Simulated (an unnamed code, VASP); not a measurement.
# KIrCl3 in two plane-wave programs, part 2 of 2

Wanted: the spread between two codes on one cell, functional and k mesh. The cell is taken from a series of runs on this material, whose earlier steps may have relaxed, scaled, displaced or heated it; both programs get it as it stands.

VASP 6.6.1 and the unnamed code.

So far: The structure; the unnamed code: relaxation of cell and atoms, PBE; VASP: relaxation of cell and atoms, PBE.

The structure was built from a prototype and need not be the compound's stable phase.

**3. VASP: relaxation of cell and atoms, PBE (continued)**

Level of this step: VASP Kohn-Sham DFT of a periodic cell, PBE, VASP PAW PBE potentials, recommended, no spin polarisation; plane waves and PAW (Ir, K_sv, Cl) (VASP).

Numbers of over 12 decimals in the logs are rounded to 6 here.

Parts of OUTCAR (step 3):

```text
 ion  position               nearest neighbor table
   1  0.500  0.500  0.500-   3 2.59   4 2.59   5 2.59   3 2.59   4 2.59   5 2.59
   2  0.000  0.000  0.000-
   3  0.500  0.500  0.000-   1 2.59   1 2.59
   4  0.500  0.000  0.500-   1 2.59   1 2.59
   5  0.000  0.500  0.500-   1 2.59   1 2.59

----------------------------------------------------------------------------------------

  volume of cell :     138.2020

  direct lattice vectors                    reciprocal lattice vectors
     5.170170000  0.000000000  0.000000000     0.193417238  0.000000000  0.000000000
     0.000000000  5.170170000  0.000000000     0.000000000  0.193417238  0.000000000
     0.000000000  0.000000000  5.170170000     0.000000000  0.000000000  0.193417238

 Following reciprocal coordinates:
            Coordinates               Weight
  0.000000  0.000000  0.000000      1.000000
  0.200000  0.000000  0.000000      6.000000
  0.400000  0.000000  0.000000      6.000000
  0.200000  0.200000  0.000000     12.000000
  0.400000  0.200000  0.000000     24.000000
  0.400000  0.400000  0.000000     12.000000
  0.200000  0.200000  0.200000      8.000000
  0.400000  0.200000  0.200000     24.000000
  0.400000  0.400000  0.200000     24.000000
  0.400000  0.400000  0.400000      8.000000
   k-points           NKPTS =     10   k-points in BZ     NKDIM =     10   number of bands    NBANDS=     23
   number of dos      NEDOS =    301   number of ions     NIONS =      5
   total plane-waves  NPLWV =  74088
   dimension x,y,z NGX =    42 NGY =   42 NGZ =   42
   dimension x,y,z NGXF=    84 NGYF=   84 NGZF=   84
   ions per type =               1   1   3
   NGX,Y,Z   is equivalent  to a cutoff of  13.51, 13.51, 13.51 a.u.
   NGXF,Y,Z  is equivalent  to a cutoff of  27.01, 27.01, 27.01 a.u.
 SYSTEM =  unknown system
[...]
5     -10.5484      2.00000
      6     -10.5484      2.00000
      7     -10.5329      2.00000
      8      -2.8819      2.00000
      9      -2.2977      2.00000
     10      -2.2977      2.00000
     11      -0.6684      2.00000
     12      -0.6684      2.00000
     13      -0.5990      2.00000
     14      -0.3218      2.00000
     15      -0.0672      2.00000
     16      -0.0672      2.00000
     17       1.0096      2.00000
     18       1.6322      2.00000
     19       1.6323      2.00000
     20       1.8744      2.00000
     21       2.5989      1.97381
     22       5.4981      0.00000
     23       6.8123      0.00000

 k-point     3 :       0.4000    0.0000    0.0000
  band No.  band energies     occupation
      1     -27.0680      2.00000
      2     -13.2753      2.00000
      3     -12.6862      2.00000
      4     -12.6312      2.00000
      5     -10.5451      2.00000
      6     -10.5451      2.00000
      7     -10.5064      2.00000
      8      -3.6402      2.00000
      9      -2.1530      2.00000
     10      -2.1530      2.00000
     11      -1.2197      2.00000
     12      -1.2197      2.00000
     13      -1.0511      2.00000
     14      -0.4560      2.00000
     15      -0.1009      2.00000
     16      -0.1009      2.00000
     17       1.0230      2.00000
     18       1.8773      2.00000
     19       2.3405      1.99985
     20       2.3405      1.99985
     21       2.9428      0.14396
     22       7.9248      0.00000
     23       8.0138      0.00000

 k-point     4 :       0.2000    0.2000    0.0000
  band No.  band energies     occupation
      1     -27.0682      2.00000
      2     -13.3240      2.00000
      3     -12.6631      2.00000
      4     -12.6425      2.00000
      5     -10.5464      2.00000
      6     -10.5420      2.00000
      7     -10.5282      2.00000
      8      -3.0431      2.00000
      9      -2.6583      2.00000
     10      -2.2363      2.00000
     11      -1.3763      2.00000
     12      -0.7794      2.00000
     13      -0.4992      2.00000
     14      -0.4882      2.00000
     15      -0.4540      2.00000
     16      -0.0592      2.00000
     17       1.6108      2.00000
     18       1.6568      2.00000
     19       1.8686      2.00000
     20       2.1827      1.99999
     21       3.4140      0.00001
     22       6.0681      0.00000
     23       7.2401      0.00000

 k-point     5 :       0.4000    0.2000    0.0000
  band No.  band energies     occupation
      1     -27.0677      2.00000
      2     -13.1855      2.00000
      3     -12.6901      2.00000
      4     -12.6410      2.00000
      5     -10.5431      2.00000
      6     -10.5389      2.00000
      7     -10.5142      2.00000
      8      -3.7299      2.00000
      9      -2.6984      2.00000
     10      -2.0833      2.00000
     11      -1.9064      2.00000
     12      -1.2353      2.00000
     13      -0.7593      2.00000
     14      -0.6148      2.00000
     15      -0.4632      2.00000
     16      -0.0035      2.00000
     17       1.6362      2.00000
     18       2.2160      1.99999
     19       2.3388      1.99985
     20       2.4187      1.99928
     21       4.0596      0.00000
     22       8.1750      0.00000
     23       8.2529      0.00000

------------------------ aborting loop because EDIFF is reached ----------------------------------------

  FORCE on cell =-STRESS in cart. coord.  units (eV):
  Direction    XX          YY          ZZ          XY          YZ          ZX
  --------------------------------------------------------------------------------------
  augment    -8.91153    -8.91153    -8.91153     0.00000     0.00000    -0.00000
  -------------------------------------------------------------------------------------
  Total       -0.0207860     -0.0207860     -0.0207860     -0.0000000     -0.0000000     -0.0000000
  in kB       -0.2814871     -0.2814871     -0.2814871     -0.0000000     -0.0000000     -0.0000000
  external PRESSURE =      -0.2814871 kB  Pullay stress =       0.0000000 kB

 VOLUME and BASIS-vectors are now :
 -----------------------------------------------------------------------------
  energy-cutoff  :      600.00
  volume of cell :      118.31
      direct lattice vectors                 reciprocal lattice vectors
     4.909168085 -0.000000000  0.000000000     0.203700501  0.000000000 -0.000000000
    -0.000000000  4.909168085 -0.000000000     0.000000000  0.203700501  0.000000000
     0.000000000 -0.000000000  4.909168085    -0.000000000  0.000000000  0.203700501

 POSITION                                       TOTAL-FORCE (eV/Angst)
 -----------------------------------------------------------------------------------
      2.45458      2.45458      2.45458         0.000000     -0.000000      0.000000
      0.00000      0.00000      0.00000        -0.000000      0.000000      0.000000
      2.45458      2.45458      0.00000        -0.000000      0.000000      0.000000
      2.45458     -0.00000      2.45458        -0.000000      0.000000      0.000000
      0.00000      2.45458      2.45458         0.000000     -0.000000      0.000000
 -----------------------------------------------------------------------------------
    total drift:                                0.000000     -0.000000      0.000000

  FREE ENERGIE OF THE ION-ELECTRON SYSTEM (eV)
  ---------------------------------------------------
  free  energy   TOTEN  =       -19.0402726232 eV

  energy  without entropy=      -19.0233670779  energy(sigma->0) =      -19.03181985

 reached required accuracy - stopping structural energy minimisation

[... 5 further parts left out ...]
```

This run has no spin polarisation, so a moment on Ir, if there is one, isn't seen. Its electron count is odd, so without a moment it is a metal by construction.

**4. Differences**

Known differences besides the potentials themselves: the data sets hold 47 valence electrons in the unnamed code (on its default PAW (the set named soft_2) files) and 39 in VASP; the cutoff is 420 eV in the unnamed code and 600 eV in VASP; the unnamed code adds a Pulay correction to the stress that steers its cell, VASP none. Total energies have different zeros and are not compared.

Compared:

```csv
quantity,unnamed code,VASP,difference
volume (Å³),117.93,118.31,-0.32 %
"edge a after relaxation, in the typed setting (Å)",4.904,4.909,-0.11 %
```

**5. Outcome**

| Quantity | Value |
| --- | --- |
| difference in volume (relaxation of cell and atoms, PBE) | -0.32 % |

In words: The difference in volume is -0.32 % (relaxation of cell and atoms, PBE), within the 1.2 % picked in this series as the mark of a large difference, as far as the stopping tolerances let one tell. The data sets hold unlike numbers of valence electrons (47 in the unnamed code and 39 in VASP), so part of the differences may come from the potentials. How closely two codes agree says nothing of how well the functional describes the real material.

[Lines on the potential files, build, host, timing and source positions are cut from VASP's logs without a mark.]

[Logs are printed without paths, hosts, clocks, repeated set-up lines and the standing remarks that a program may print on its own settings, such as how far it seeks lower states.]

[Hosts, paths, dates, database ids (printed as entryN), source tags and the programs' standing remarks are cut or masked in the printed files.]

[VASP runs that did not converge can be left out without a line of their own.]
